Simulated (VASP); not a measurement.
# AlIn3N2 (P3m1) in VASP: density of states with PBE

Aim: the density of states of AlIn3N2 with PBE.

Everything below comes from runs of VASP 6.6.1. Logs are shortened: lines on timing, memory, paths and dates and some standing lists are left out, and cuts for length are marked.

## (1) The structure

Symmetry: P3m1, No. 156, trigonal system. The conventional cell has a = 3.556 Å, b = 3.556 Å, c = 10.227 Å, α = 90.00°, β = 90.00°, γ = 120.00°. Al (site symmetry 3m) is surrounded by 1 N at 1.85 Å. In (site symmetry 3m) has 4 N at 2.15 to 2.20 Å as nearest neighbours. In (site symmetry 3m) is surrounded by 3 N at 2.22 Å. In (site symmetry 3m) has 3 Al at 2.87 Å and 3 In at 3.28 Å as nearest neighbours. N (site symmetry 3m) is surrounded by 1 Al at 1.85 Å. N (site symmetry 3m) has 4 In at 2.15 to 2.22 Å as nearest neighbours.

The cell was built by a generator and needn't be a form met in nature.

## (2) Density of states, PBE

File POSCAR:

```
AlIn3N2
1.0
    3.5562920000      0.0000000000      0.0000000000
   -1.7781460000      3.0798400000      0.0000000000
    0.0000000000      0.0000000000     10.2271300000
Al In N
1 3 2
Direct
    0.0000000000      0.0000000000      0.9756900000
    0.3333330000      0.6666670000      0.2352870000
    0.6666670000      0.3333330000      0.5288110000
    0.3333330000      0.6666670000      0.7793370000
    0.0000000000      0.0000000000      0.1568140000
    0.3333330000      0.6666670000      0.4459410000
```

File INCAR.step1:

```
SYSTEM = AlIn3N2
ALGO     = Normal         ! electronic algorithm
EDIFF    = 1E-7           ! SCF threshold, eV
ENCUT    = 520            ! plane-wave cutoff, eV
GGA      = PE             ! functional
ISIF     = 2              ! what is computed and relaxed
ISMEAR   = 0              ! smearing method
KPAR     = 2            
LASPH    = .TRUE.         ! aspherical terms in the spheres
LCHARG   = .TRUE.         ! write CHGCAR
LREAL    = .FALSE.        ! projectors in reciprocal space
LWAVE    = .FALSE.        ! write WAVECAR
NELM     = 80             ! most SCF steps
PREC     = Accurate       ! precision mode
SIGMA    = 0.1            ! smearing width, eV
```

File KPOINTS.step1:

```
k-points
0
G
  10 10 4
  0 0 0
```

File INCAR.step2:

```
SYSTEM = AlIn3N2
ALGO     = Normal         ! electronic algorithm
EDIFF    = 1E-7           ! SCF threshold, eV
ENCUT    = 520            ! plane-wave cutoff, eV
GGA      = PE             ! functional
ICHARG   = 11             ! starting density
ISIF     = 2              ! what is computed and relaxed
ISMEAR   = -5             ! smearing method
KPAR     = 2            
LASPH    = .TRUE.         ! aspherical terms in the spheres
LCHARG   = .FALSE.        ! write CHGCAR
LORBIT   = 11             ! projections on sites
LREAL    = .FALSE.        ! projectors in reciprocal space
LWAVE    = .FALSE.        ! write WAVECAR
NEDOS    = 1001           ! points of the DOS
NELM     = 80             ! most SCF steps
PREC     = Accurate       ! precision mode
SIGMA    = 0.1            ! smearing width, eV
```

File KPOINTS.step2:

```
k-points
0
G
  15 15 6
  0 0 0
```

Potentials or basis: VASP PAW PBE potentials, release 64 (Al, In_d, N).

Started as:

```
cat potpaw_PBE.64/Al/POTCAR potpaw_PBE.64/In_d/POTCAR potpaw_PBE.64/N/POTCAR > POTCAR
cp INCAR.step1 INCAR
cp KPOINTS.step1 KPOINTS
mpirun -np 2 vasp_std > vasp.out
cp INCAR.step2 INCAR
cp KPOINTS.step2 KPOINTS
mpirun -np 2 vasp_std > vasp.out
```

OUTCAR:

```text
SYSTEM = AlIn3N2
   EDIFF = 1E-7
   ENCUT = 520
   GGA = PE
   ICHARG = 11
   ISIF = 2
   ISMEAR = -5
   LASPH = .TRUE.
   LORBIT = 11
   LREAL = .FALSE.
   NELM = 80
   PREC = Accurate

 ion  position               nearest neighbor table
   1  0.000  0.000  0.976-   5 1.85   4 2.87   4 2.87   4 2.87   2 3.36   2 3.36   2 3.36
   2  0.333  0.667  0.235-   6 2.15   5 2.20   5 2.20   5 2.20   1 3.36   1 3.36   1 3.36   3 3.64
                             3 3.64   3 3.64
   3  0.667  0.333  0.529-   6 2.22   6 2.22   6 2.22   4 3.28   4 3.28   4 3.28   2 3.64   2 3.64
                             2 3.64
   4  0.333  0.667  0.779-   1 2.87   1 2.87   1 2.87   3 3.28   3 3.28   3 3.28
   5  0.000  0.000  0.157-   1 1.85   2 2.20   2 2.20   2 2.20
   6  0.333  0.667  0.446-   2 2.15   3 2.22   3 2.22   3 2.22

  LATTYP: Found a hexagonal cell.
 ALAT       =     3.5562920000
 C/A-ratio  =     2.8757846656

  Lattice vectors:

 A1 = (   3.5562920000,   0.0000000000,   0.0000000000)
 A2 = (  -1.7781460000,   3.0798400000,   0.0000000000)
 A3 = (   0.0000000000,   0.0000000000,  10.2271300000)

Analysis of symmetry for initial positions (statically):
=====================================================================
 Subroutine PRICEL returns:
 Original cell was already a primitive cell.

 Routine SETGRP: Setting up the symmetry group for a
 hexagonal supercell.

 Subroutine GETGRP returns: Found  6 space group operations
 (whereof  6 operations were pure point group operations)
 out of a pool of 24 trial point group operations.

The static configuration has the point symmetry C_3v.

Analysis of symmetry for dynamics (positions and initial velocities):
=====================================================================
 Subroutine PRICEL returns:
 Original cell was already a primitive cell.

 Routine SETGRP: Setting up the symmetry group for a
 hexagonal supercell.

 Subroutine GETGRP returns: Found  6 space group operations
 (whereof  6 operations were pure point group operations)
 out of a pool of 24 trial point group operations.

The dynamic configuration has the point symmetry C_3v.

 Subroutine INISYM returns: Found  6 space group operations
 (whereof  6 operations are pure point group operations),
 and found     1 'primitive' translations

----------------------------------------------------------------------------------------

                                     Primitive cell

  volume of cell :     112.0158

  direct lattice vectors                    reciprocal lattice vectors
     3.556292000  0.000000000  0.000000000     0.281191758  0.162346096  0.000000000
    -1.778146000  3.079840000  0.000000000     0.000000000  0.324692192  0.000000000
     0.000000000  0.000000000 10.227130000     0.000000000  0.000000000  0.097779142

  length of vectors
     3.556292000  3.556292680 10.227130000     0.324692254  0.324692192  0.097779142

  position of ions in fractional coordinates (direct lattice)
     0.000000000  0.000000000  0.975690000
     0.333333000  0.666667000  0.235287000
     0.666667000  0.333333000  0.528811000
     0.333333000  0.666667000  0.779337000
     0.000000000  0.000000000  0.156814000
     0.333333000  0.666667000  0.445941000

  ion indices of the primitive-cell ions
   primitive index   ion index
                 1           1
                 2           2
                 3           3
                 4           4
                 5           5
                 6           6

----------------------------------------------------------------------------------------

 KPOINTS: k-points

Automatic generation of k-mesh.
 Grid dimensions read from file:
 generate k-points for:   15   15    6

 Generating k-lattice:

  Cartesian coordinates                     Fractional coordinates (reciprocal lattice)
     0.018746117  0.010823073  0.000000000     0.066666667  0.000000000  0.000000000
     0.000000000  0.021646146  0.000000000     0.000000000  0.066666667  0.000000000
     0.000000000  0.000000000  0.016296524     0.000000000  0.000000000  0.166666667

  Length of vectors
     0.021646150  0.021646146  0.016296524

  Shift w.r.t. Gamma in fractional coordinates (k-lattice)
     0.000000000  0.000000000  0.000000000

 TETIRR: Found   1946 inequivalent tetrahedra from     8100

 Subroutine IBZKPT returns following result:
 ===========================================

 Found    146 irreducible k-points:

 Following reciprocal coordinates:
            Coordinates               Weight
  0.000000  0.000000  0.000000      1.000000
  0.066667  0.000000  0.000000      6.000000
  0.133333  0.000000  0.000000      6.000000
  0.200000  0.000000  0.000000      6.000000
  0.266667  0.000000  0.000000      6.000000
  0.333333  0.000000  0.000000      6.000000
[... 16 lines left out ...]
  0.333333  0.200000  0.000000     12.000000
  0.400000  0.200000  0.000000      6.000000
 [... further k-points ...]
   k-points           NKPTS =    146   k-points in BZ     NKDIM =    146   number of bands    NBANDS=     31
   number of dos      NEDOS =   1001   number of ions     NIONS =      6
   total plane-waves  NPLWV =  62720
   dimension x,y,z NGX =    28 NGY =   28 NGZ =   80
   dimension x,y,z NGXF=    56 NGYF=   56 NGZF=  160
   ions per type =               1   3   2
   NGX,Y,Z   is equivalent  to a cutoff of  13.09, 13.09, 13.00 a.u.
   NGXF,Y,Z  is equivalent  to a cutoff of  26.18, 26.18, 26.01 a.u.
 SYSTEM =  AlIn3N2
   PREC   = accura    normal or accurate (medium, high low for compatibility)
   ISTART =      0    job   : 0-new  1-cont  2-samecut
   ICHARG =     11    charge: 1-file 2-atom 10-const
   ISPIN  =      1    spin polarized calculation?
   LNONCOLLINEAR =      F non collinear calculations
   LSORBIT =      F    spin-orbit coupling
   LASPH  =      T    aspherical Exc in radial PAW
   ENCUT  =  520.0 eV  38.22 Ry    6.18 a.u.   6.61  6.61 19.02*2*pi/ulx,y,z
   NELM   =     80;   NELMIN=  2; NELMDL=  0     # of ELM steps
   EDIFF  = 0.1E-06   stopping-criterion for ELM
   LREAL  =      F    real-space projection
   EDIFFG = 0.1E-05   stopping-criterion for IOM
   NSW    =      0    number of steps for IOM
   IBRION =     -1    ionic relax: 0-MD 1-quasi-New 2-CG
   NFREE  =      0    steps in history (QN), initial steepest desc. (CG)
   ISIF   =      2    stress and relaxation
   ISYM   =      2    0-nonsym 1-usesym 2-fastsym
   POTIM  = 0.5000    time-step for ionic-motion
   TEBEG  =    0.0;   TEEND  =   0.0 temperature during run
   PSTRESS=    0.0 pullay stress
   NELECT =      52.0000    total number of electrons
   NUPDOWN=      -1.0000    fix difference up-down
   EMIN   =  10.00;   EMAX   =-10.00  energy-range for DOS
   EFERMI =   0.00;   METHOD = LEGACY
   ISMEAR =    -5;   SIGMA  =   0.10  broadening in eV -4-tet -1-fermi 0-gaus
   EFERMI_NEDOS =   21; number of points for ismear=-14 and -15
   IALGO  =     38    algorithm
   IMIX   =      4    mixing-type and parameters
     AMIX     =   0.40;   BMIX     =  1.00
     AMIX_MAG =   1.60;   BMIX_MAG =  1.00
  volume/ion in A,a.u.               =      18.67       125.99
  Fermi-wavevector in a.u.,A,eV,Ry     =   1.267602  2.395420 21.862034  1.606814
  Thomas-Fermi vector in A             =   2.400741
   LORBIT       =     11    0 simple, 1 ext, 2 COOP (PROOUT), +10 PAW based schemes
   GGA     = PE    functional components
   LHFCALC =     F    Hartree Fock is set to
   AEXX    =    0.0000 exact exchange contribution
   IVDW    =     0    specifies the selected vdW correction
   LEPSILON=     F    determine dielectric tensor
   LRPA    =     F    only Hartree local field effects (RPA)
 non-spin polarized calculation
 Fermi weights with tetrahedron method with Bloechl corrections
  energy-cutoff  :      520.00
  volume of cell :      112.02
 maximum number of plane-waves:      3062
 NGX is ok and might be reduce to    28

 number of electron      52.0000009 magnetization

 Free energy of the ion-electron system (eV)
  ---------------------------------------------------
  ext. energy  EPLUGINS =         0.00000000
  ---------------------------------------------------
  free energy    TOTEN  =       -27.35613057 eV

  energy without entropy =      -27.35613057  energy(sigma->0) =      -27.35613057

 E-fermi :   7.1005     XC(G=0): -10.2066

 val. band max:        7.2340785180   @ k =   0.3333   0.3333   0.3333
 cond. band min:       7.0394365521   @ k =   0.0000   0.4667   0.3333
 fundamental gap:     -0.1946419660
 Fermi energy:         7.1005393331

 k-point     1 :       0.0000    0.0000    0.0000
  band No.  band energies     occupation
      1      -8.8242      2.00000
      2      -8.5547      2.00000
      3      -7.7256      2.00000
      4      -7.7256      2.00000
      5      -7.5520      2.00000
      6      -7.5520      2.00000
[... 23 lines left out ...]
     30      12.7727      0.00000
     31      13.0510      0.00000

 k-point     2 :       0.0667    0.0000    0.0000
  band No.  band energies     occupation
      1      -8.8285      2.00000
      2      -8.5676      2.00000
      3      -7.7163      2.00000
      4      -7.7039      2.00000
      5      -7.5562      2.00000
      6      -7.5452      2.00000
[... 23 lines left out ...]
     30      12.4247      0.00000
     31      13.0552      0.00000

 k-point     3 :       0.1333    0.0000    0.0000
  band No.  band energies     occupation
      1      -8.8430      2.00000
      2      -8.6018      2.00000
      3      -7.6907      2.00000
      4      -7.6645      2.00000
      5      -7.5520      2.00000
      6      -7.5281      2.00000
[... 703 lines left out ...]
     30      10.1641      0.00000
     31      10.4346      0.00000

 k-point    24 :       0.4000    0.2000    0.0000
  band No.  band energies     occupation
      1      -8.9838      2.00000
      2      -8.7843      2.00000
      3      -7.6159      2.00000
      4      -7.5956      2.00000
      5      -7.5531      2.00000
      6      -7.5166      2.00000
[... 23 lines left out ...]
     30      10.1616      0.00000
     31      10.5291      0.00000

 [... further k-points ...]
[... 5 lines left out ...]
  --------------------------------------------------------------------------------------
  -------------------------------------------------------------------------------------
  Total        0.0896231      0.0896231      0.3590937      0.0000000      0.0000000      0.0000000
  in kB        1.2818908      1.2818915      5.1361652      0.0000000      0.0000000      0.0000000
  external PRESSURE =       2.5666492 kB  Pullay stress =       0.0000000 kB

 VOLUME and BASIS-vectors are now :
 -----------------------------------------------------------------------------
  energy-cutoff  :      520.00
  volume of cell :      112.02
      direct lattice vectors                 reciprocal lattice vectors
     3.556292000  0.000000000  0.000000000     0.281191758  0.162346096  0.000000000
    -1.778146000  3.079840000  0.000000000     0.000000000  0.324692192  0.000000000
     0.000000000  0.000000000 10.227130000     0.000000000  0.000000000  0.097779142

 POSITION                                       TOTAL-FORCE (eV/Angst)
 -----------------------------------------------------------------------------------
      0.00000      0.00000      9.97851        -0.000000      0.000000      0.125062
     -0.00000      2.05323      2.40631        -0.000000      0.000000      0.012962
      1.77815      1.02661      5.40822        -0.000000      0.000000      0.006425
     -0.00000      2.05323      7.97038         0.000000      0.000000     -0.108086
      0.00000      0.00000      1.60376        -0.000000      0.000000     -0.010178
     -0.00000      2.05323      4.56070         0.000000     -0.000000     -0.026185
 -----------------------------------------------------------------------------------
    total drift:                                0.001963     -0.001118     -0.004008

  FREE ENERGIE OF THE ION-ELECTRON SYSTEM (eV)
  ---------------------------------------------------
  free  energy   TOTEN  =       -27.3561305670 eV

  energy  without entropy=      -27.3561305670  energy(sigma->0) =      -27.35613057

 total charge

# of ion       s       p       d       tot
------------------------------------------
    1        0.439   0.329   0.000   0.768
    2        0.763   0.718   9.980  11.462
    3        0.795   0.650   9.938  11.384
    4        0.964   0.582   9.850  11.396
    5        1.255   2.429   0.000   3.684
    6        1.267   2.349   0.000   3.615
--------------------------------------------------
tot          5.483   7.057  29.769  42.309
```

It took 2.7 min on 2 MPI ranks of Intel Xeon 6975P-C (Granite Rapids), shared host; peak memory 0.54 GiB.

Results:

```
Valence electrons inside the program's atomic spheres : Al 0.77; In 11.46, 11.38, 11.40; N 3.68, 3.62
```

States per cell in windows of 0.5 eV (zero at the Fermi level; states under -8 eV left out):
```tsv
from (eV)	total	N6_p	N5_p	In4_p	In3_s	In4_s	In2_s
-8.0	0.23	0.00	0.00	0.01	0.01	0.06	0.00
-7.5	0.31	0.01	0.01	0.01	0.01	0.07	0.01
-7.0	1.16	0.05	0.16	0.01	0.05	0.07	0.21
-6.5	1.74	0.15	0.21	0.02	0.18	0.06	0.26
-6.0	1.54	0.22	0.10	0.02	0.33	0.05	0.02
-5.5	0.92	0.05	0.13	0.02	0.07	0.05	0.03
-5.0	1.27	0.08	0.25	0.02	0.05	0.11	0.02
-4.5	1.14	0.09	0.24	0.01	0.04	0.10	0.02
-4.0	1.72	0.30	0.28	0.04	0.03	0.04	0.02
-3.5	1.92	0.34	0.39	0.04	0.02	0.03	0.01
-3.0	1.42	0.29	0.25	0.05	0.01	0.02	0.00
-2.5	1.48	0.36	0.18	0.07	0.01	0.04	0.01
-2.0	1.30	0.31	0.11	0.08	0.01	0.03	0.01
-1.5	0.70	0.05	0.03	0.07	0.01	0.04	0.01
-1.0	0.56	0.04	0.02	0.06	0.01	0.04	0.01
-0.5	0.66	0.03	0.02	0.06	0.02	0.05	0.01
0.0	0.73	0.05	0.03	0.05	0.03	0.05	0.01
0.5	1.02	0.06	0.04	0.07	0.06	0.05	0.02
1.0	0.80	0.05	0.04	0.06	0.04	0.03	0.02
1.5	1.01	0.06	0.05	0.07	0.04	0.03	0.05
2.0	1.46	0.08	0.07	0.11	0.05	0.03	0.07
2.5	1.32	0.08	0.06	0.13	0.04	0.02	0.04
3.0	1.25	0.08	0.07	0.11	0.04	0.01	0.05
3.5	1.27	0.07	0.11	0.10	0.04	0.01	0.08
4.0	0.66	0.03	0.04	0.06	0.02	0.00	0.04
4.5	0.25	0.01	0.01	0.03	0.01	0.00	0.01
5.0	0.18	0.01	0.01	0.02	0.01	0.00	0.00
5.5	0.06	0.00	0.00	0.01	0.00	0.00	0.00
6.0	0.00	0.00	0.00	0.00	0.00	0.00	0.00
6.5	0.00	0.00	0.00	0.00	0.00	0.00	0.00
```

Caveat: tetrahedron occupations give inexact forces and stress in metals.
